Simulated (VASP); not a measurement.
# SnPbSe2 (P4/mmm) in VASP: single point with PBE

Aim: the single point of SnPbSe2 with PBE.

Program: VASP 6.6.1. These are calculated values, not measurements. Logs are shortened: lines on timing, memory, paths and dates and some standing lists are left out, and cuts for length are marked.

## 1. Starting point

Symmetry: P4/mmm, No. 123, tetragonal system. Conventional cell: a = 5.520 Å, b = 5.520 Å, c = 3.785 Å, α = 90.00°, β = 90.00°, γ = 90.00°. Around Sn (site symmetry 4/mmm) lie 4 Se at 2.76 Å. Pb (site symmetry 4/mmm) is surrounded by 8 Se at 3.35 Å and 2 Pb at 3.78 Å. Se (site symmetry mmm) is surrounded by 2 Sn at 2.76 Å.

The cell was built by a generator and needn't be a form met in nature.

## 2. Single point, PBE

File INCAR:

```
SYSTEM = SnPbSe2
ALGO = Fast
EDIFF = 1E-7
ENCUT = 520
GGA = PE
ISIF = 2
ISMEAR = 0
LASPH = .TRUE.
LCHARG = .FALSE.
LREAL = .FALSE.
LWAVE = .FALSE.
NBANDS = 28
NELM = 100
PREC = Accurate
SIGMA = 0.1
```

File KPOINTS:

```
k-points
0
G
  8 8 12
  0 0 0
```

File POSCAR:

```
SnPbSe2
1.0
    5.5200882961      0.0000000000      0.0000000000
    0.0000000000      5.5200882961      0.0000000000
    0.0000000000      0.0000000000      3.7847547570
Sn Pb Se
1 1 2
Direct
    0.0000000000      0.0000000000      0.0000000000
    0.5000000000      0.5000000000      0.5000000000
    0.5000000000      0.0000000000      0.0000000000
    0.0000000000      0.5000000000      0.0000000000
```

Potentials or basis: VASP PAW PBE potentials, release 64 (Sn_d, Pb_d, Se).

The run is started by

```sh
$ cat potpaw_PBE.64/Sn_d/POTCAR potpaw_PBE.64/Pb_d/POTCAR potpaw_PBE.64/Se/POTCAR > POTCAR
$ mpirun -np 1 vasp_std > vasp.out
```

OUTCAR:

```text
SYSTEM = SnPbSe2
   EDIFF = 1E-7
   ENCUT = 520
   GGA = PE
   ISIF = 2
   ISMEAR = 0
   LASPH = .TRUE.
   LREAL = .FALSE.
   NELM = 100
   PREC = Accurate

 ion  position               nearest neighbor table
   1  0.000  0.000  0.000-   3 2.76   4 2.76   4 2.76   3 2.76
   2  0.500  0.500  0.500-   3 3.35   4 3.35   3 3.35   4 3.35   3 3.35   3 3.35   4 3.35   4 3.35

   3  0.500  0.000  0.000-   1 2.76   1 2.76   2 3.35   2 3.35   2 3.35   2 3.35
   4  0.000  0.500  0.000-   1 2.76   1 2.76   2 3.35   2 3.35   2 3.35   2 3.35

  LATTYP: Found a simple tetragonal cell.
 ALAT       =     5.5200882961
 C/A-ratio  =     0.6856330106

  Lattice vectors:

 A1 = (   5.5200882961,   0.0000000000,   0.0000000000)
 A2 = (   0.0000000000,   5.5200882961,   0.0000000000)
 A3 = (   0.0000000000,   0.0000000000,   3.7847547570)

Analysis of symmetry for initial positions (statically):
=====================================================================
 Subroutine PRICEL returns:
 Original cell was already a primitive cell.

 Routine SETGRP: Setting up the symmetry group for a
 simple tetragonal supercell.

 Subroutine GETGRP returns: Found 16 space group operations
 (whereof 16 operations were pure point group operations)
 out of a pool of 16 trial point group operations.

The static configuration has the point symmetry D_4h.

Analysis of symmetry for dynamics (positions and initial velocities):
=====================================================================
 Subroutine PRICEL returns:
 Original cell was already a primitive cell.

 Routine SETGRP: Setting up the symmetry group for a
 simple tetragonal supercell.

 Subroutine GETGRP returns: Found 16 space group operations
 (whereof 16 operations were pure point group operations)
 out of a pool of 16 trial point group operations.

The dynamic configuration has the point symmetry D_4h.

 Subroutine INISYM returns: Found 16 space group operations
 (whereof 16 operations are pure point group operations),
 and found     1 'primitive' translations

----------------------------------------------------------------------------------------

                                     Primitive cell

  volume of cell :     115.3267

  direct lattice vectors                    reciprocal lattice vectors
     5.520088296  0.000000000  0.000000000     0.181156523  0.000000000  0.000000000
     0.000000000  5.520088296  0.000000000     0.000000000  0.181156523  0.000000000
     0.000000000  0.000000000  3.784754757     0.000000000  0.000000000  0.264217912

  length of vectors
     5.520088296  5.520088296  3.784754757     0.181156523  0.181156523  0.264217912

  position of ions in fractional coordinates (direct lattice)
     0.000000000  0.000000000  0.000000000
     0.500000000  0.500000000  0.500000000
     0.500000000  0.000000000  0.000000000
     0.000000000  0.500000000  0.000000000

  ion indices of the primitive-cell ions
   primitive index   ion index
                 1           1
                 2           2
                 3           3
                 4           4

----------------------------------------------------------------------------------------

 KPOINTS: k-points

Automatic generation of k-mesh.
 Grid dimensions read from file:
 generate k-points for:    8    8   12

 Generating k-lattice:

  Cartesian coordinates                     Fractional coordinates (reciprocal lattice)
     0.022644565  0.000000000  0.000000000     0.125000000  0.000000000  0.000000000
     0.000000000  0.022644565  0.000000000     0.000000000  0.125000000  0.000000000
     0.000000000  0.000000000  0.022018159     0.000000000  0.000000000  0.083333333

  Length of vectors
     0.022644565  0.022644565  0.022018159

  Shift w.r.t. Gamma in fractional coordinates (k-lattice)
     0.000000000  0.000000000  0.000000000

 Subroutine IBZKPT returns following result:
 ===========================================

 Found    105 irreducible k-points:

 Following reciprocal coordinates:
            Coordinates               Weight
  0.000000  0.000000  0.000000      1.000000
  0.125000  0.000000  0.000000      4.000000
  0.250000  0.000000  0.000000      4.000000
  0.375000  0.000000  0.000000      4.000000
  0.500000  0.000000  0.000000      2.000000
  0.125000  0.125000  0.000000      4.000000
[... 16 lines left out ...]
  0.375000  0.125000  0.083333     16.000000
  0.500000  0.125000  0.083333      8.000000
 [... further k-points ...]
   k-points           NKPTS =    105   k-points in BZ     NKDIM =    105   number of bands    NBANDS=     28
   number of dos      NEDOS =    301   number of ions     NIONS =      4
   total plane-waves  NPLWV =  49392
   dimension x,y,z NGX =    42 NGY =   42 NGZ =   28
   dimension x,y,z NGXF=    84 NGYF=   84 NGZF=   56
   ions per type =               1   1   2
   NGX,Y,Z   is equivalent  to a cutoff of  12.65, 12.65, 12.30 a.u.
   NGXF,Y,Z  is equivalent  to a cutoff of  25.30, 25.30, 24.60 a.u.
 SYSTEM =  SnPbSe2
   PREC   = accura    normal or accurate (medium, high low for compatibility)
   ISTART =      0    job   : 0-new  1-cont  2-samecut
   ICHARG =      2    charge: 1-file 2-atom 10-const
   ISPIN  =      1    spin polarized calculation?
   LNONCOLLINEAR =      F non collinear calculations
   LSORBIT =      F    spin-orbit coupling
   LASPH  =      T    aspherical Exc in radial PAW
   ENCUT  =  520.0 eV  38.22 Ry    6.18 a.u.  10.26 10.26  7.04*2*pi/ulx,y,z
   NELM   =    100;   NELMIN=  2; NELMDL= -5     # of ELM steps
   EDIFF  = 0.1E-06   stopping-criterion for ELM
   LREAL  =      F    real-space projection
   EDIFFG = 0.1E-05   stopping-criterion for IOM
   NSW    =      0    number of steps for IOM
   IBRION =     -1    ionic relax: 0-MD 1-quasi-New 2-CG
   NFREE  =      0    steps in history (QN), initial steepest desc. (CG)
   ISIF   =      2    stress and relaxation
   ISYM   =      2    0-nonsym 1-usesym 2-fastsym
   POTIM  = 0.5000    time-step for ionic-motion
   TEBEG  =    0.0;   TEEND  =   0.0 temperature during run
   PSTRESS=    0.0 pullay stress
   NELECT =      40.0000    total number of electrons
   NUPDOWN=      -1.0000    fix difference up-down
   EMIN   =  10.00;   EMAX   =-10.00  energy-range for DOS
   EFERMI =   0.00;   METHOD = LEGACY
   ISMEAR =     0;   SIGMA  =   0.10  broadening in eV -4-tet -1-fermi 0-gaus
   EFERMI_NEDOS =   21; number of points for ismear=-14 and -15
   IALGO  =     68    algorithm
   IMIX   =      4    mixing-type and parameters
     AMIX     =   0.40;   BMIX     =  1.00
     AMIX_MAG =   1.60;   BMIX_MAG =  1.00
  volume/ion in A,a.u.               =      28.83       194.57
  Fermi-wavevector in a.u.,A,eV,Ry     =   1.150231  2.173621 18.000920  1.323030
  Thomas-Fermi vector in A             =   2.286896
   LORBIT       =      0    0 simple, 1 ext, 2 COOP (PROOUT), +10 PAW based schemes
   GGA     = PE    functional components
   LHFCALC =     F    Hartree Fock is set to
   AEXX    =    0.0000 exact exchange contribution
   IVDW    =     0    specifies the selected vdW correction
   LEPSILON=     F    determine dielectric tensor
   LRPA    =     F    only Hartree local field effects (RPA)
 non-spin polarized calculation
 RMM-DIIS sequential band-by-band and
 Gauss-broadening in eV      SIGMA  =   0.10
  energy-cutoff  :      520.00
  volume of cell :      115.33
 maximum number of plane-waves:      3140
 NGX is ok and might be reduce to    42
   NGX = 21   NGY = 21   NGZ = 15

 number of electron      40.0000003 magnetization

 Free energy of the ion-electron system (eV)
  ---------------------------------------------------
  ext. energy  EPLUGINS =         0.00000000
  ---------------------------------------------------
  free energy    TOTEN  =       -15.36573503 eV

  energy without entropy =      -15.35857306  energy(sigma->0) =      -15.36215404

 E-fermi :   4.9203     XC(G=0):  -9.4622

 val. band max:        4.8867125764   @ k =   0.5000   0.1250   0.1667
 cond. band min:       4.9436803644   @ k =   0.5000   0.0000   0.2500
 fundamental gap:      0.0569677880
 Fermi energy:         4.9203273378

 k-point     1 :       0.0000    0.0000    0.0000
  band No.  band energies     occupation
      1     -16.5624      2.00000
      2     -16.5366      2.00000
      3     -16.4980      2.00000
      4     -16.4980      2.00000
      5     -16.4745      2.00000
      6     -12.4519      2.00000
[... 20 lines left out ...]
     27      11.8787      0.00000
     28      11.9902      0.00000

 k-point     2 :       0.1250    0.0000    0.0000
  band No.  band energies     occupation
      1     -16.5621      2.00000
      2     -16.5357      2.00000
      3     -16.4981      2.00000
      4     -16.4980      2.00000
      5     -16.4746      2.00000
      6     -12.4518      2.00000
[... 20 lines left out ...]
     27      11.0932      0.00000
     28      12.0240      0.00000

 k-point     3 :       0.2500    0.0000    0.0000
  band No.  band energies     occupation
      1     -16.5614      2.00000
      2     -16.5334      2.00000
      3     -16.4983      2.00000
      4     -16.4980      2.00000
      5     -16.4748      2.00000
      6     -12.4517      2.00000
[... 20 lines left out ...]
     27      10.1443      0.00000
     28      12.2186      0.00000

 k-point     4 :       0.3750    0.0000    0.0000
  band No.  band energies     occupation
      1     -16.5608      2.00000
      2     -16.5309      2.00000
      3     -16.4984      2.00000
      4     -16.4980      2.00000
      5     -16.4750      2.00000
      6     -12.4515      2.00000
[... 20 lines left out ...]
     27      10.6316      0.00000
     28      12.0042      0.00000

 k-point     5 :       0.5000    0.0000    0.0000
  band No.  band energies     occupation
      1     -16.5606      2.00000
      2     -16.5299      2.00000
      3     -16.4985      2.00000
      4     -16.4980      2.00000
      5     -16.4751      2.00000
      6     -12.4515      2.00000
[... 20 lines left out ...]
     27      10.9510      0.00000
     28      11.4995      0.00000

 k-point     6 :       0.1250    0.1250    0.0000
  band No.  band energies     occupation
      1     -16.5617      2.00000
      2     -16.5348      2.00000
      3     -16.4981      2.00000
      4     -16.4981      2.00000
      5     -16.4747      2.00000
      6     -12.4518      2.00000
[... 463 lines left out ...]
      5     -16.4746      2.00000
      6     -12.4436      2.00000
[... 20 lines left out ...]
     27      10.9811      0.00000
     28      11.5094      0.00000

 k-point    22 :       0.2500    0.1250    0.0833
  band No.  band energies     occupation
      1     -16.5582      2.00000
      2     -16.5324      2.00000
      3     -16.4992      2.00000
      4     -16.4990      2.00000
      5     -16.4748      2.00000
      6     -12.4435      2.00000
[... 20 lines left out ...]
     27      10.7839      0.00000
     28      11.7567      0.00000

 k-point    23 :       0.3750    0.1250    0.0833
  band No.  band energies     occupation
      1     -16.5576      2.00000
      2     -16.5300      2.00000
      3     -16.4993      2.00000
      4     -16.4990      2.00000
      5     -16.4751      2.00000
      6     -12.4433      2.00000
[... 20 lines left out ...]
     27      11.0494      0.00000
     28      12.2804      0.00000

 k-point    24 :       0.5000    0.1250    0.0833
  band No.  band energies     occupation
      1     -16.5573      2.00000
      2     -16.5290      2.00000
      3     -16.4994      2.00000
      4     -16.4990      2.00000
      5     -16.4751      2.00000
      6     -12.4433      2.00000
[... 20 lines left out ...]
     27      11.3041      0.00000
     28      11.8901      0.00000

 [... further k-points ...]

------------------------ aborting loop because EDIFF is reached ----------------------------------------

  FORCE on cell =-STRESS in cart. coord.  units (eV):
  Direction    XX          YY          ZZ          XY          YZ          ZX
  --------------------------------------------------------------------------------------
  -------------------------------------------------------------------------------------
  Total       -0.0036546     -0.0036546     -0.0191488      0.0000000      0.0000000      0.0000000
  in kB       -0.0507711     -0.0507711     -0.2660254      0.0000000      0.0000000      0.0000000
  external PRESSURE =      -0.1225225 kB  Pullay stress =       0.0000000 kB

 VOLUME and BASIS-vectors are now :
 -----------------------------------------------------------------------------
  energy-cutoff  :      520.00
  volume of cell :      115.33
      direct lattice vectors                 reciprocal lattice vectors
     5.520088296  0.000000000  0.000000000     0.181156523  0.000000000  0.000000000
     0.000000000  5.520088296  0.000000000     0.000000000  0.181156523  0.000000000
     0.000000000  0.000000000  3.784754757     0.000000000  0.000000000  0.264217912

 POSITION                                       TOTAL-FORCE (eV/Angst)
 -----------------------------------------------------------------------------------
      0.00000      0.00000      0.00000         0.000000      0.000000      0.000000
      2.76004      2.76004      1.89238         0.000000      0.000000      0.000000
      2.76004      0.00000      0.00000         0.000000      0.000000      0.000000
      0.00000      2.76004      0.00000         0.000000      0.000000      0.000000
 -----------------------------------------------------------------------------------
    total drift:                                0.000000     -0.000000     -0.000000

  FREE ENERGIE OF THE ION-ELECTRON SYSTEM (eV)
  ---------------------------------------------------
  free  energy   TOTEN  =       -15.3657350253 eV

  energy  without entropy=      -15.3585730570  energy(sigma->0) =      -15.36215404
```

It took 4 min on 1 thread of Intel Xeon Platinum 8488C (Sapphire Rapids), shared host; peak memory 0.47 GiB.

Results:

```
Free energy            : -15.3657 eV
Pressure               : 0.0 GPa
Band gap on the k mesh : none (metal or under the smearing width)
```

Levels at points of the mesh, in eV from the Fermi level:
| k point | band 17 | band 18 | band 19 | band 20 | band 21 | band 22 | band 23 | band 24 |
| --- | --- | --- | --- | --- | --- | --- | --- | --- |
| (0.00, 0.00, 0.00) | -2.43 | -2.43 | -1.48 | -0.23 | 4.22 | 4.22 | 4.36 | 4.37 |
| (0.50, 0.00, 0.00) | -1.27 | -0.76 | -0.74 | -0.25 | 1.38 | 2.26 | 3.97 | 4.12 |
| (0.50, 0.50, 0.00) | -0.91 | -0.49 | -0.49 | 0.59 | 0.59 | 1.25 | 1.91 | 1.91 |
| (0.00, 0.00, 0.50) | -2.92 | -2.44 | -1.37 | -1.37 | -0.80 | 0.54 | 0.54 | 0.95 |
| (0.50, 0.00, 0.50) | -3.40 | -2.20 | -1.99 | -0.28 | 0.67 | 0.81 | 1.36 | 3.52 |
| (0.50, 0.50, 0.50) | -3.63 | -1.64 | -1.14 | -0.64 | 2.15 | 2.31 | 2.31 | 3.08 |

Spin-orbit coupling is left out, which matters for the levels of Pb.
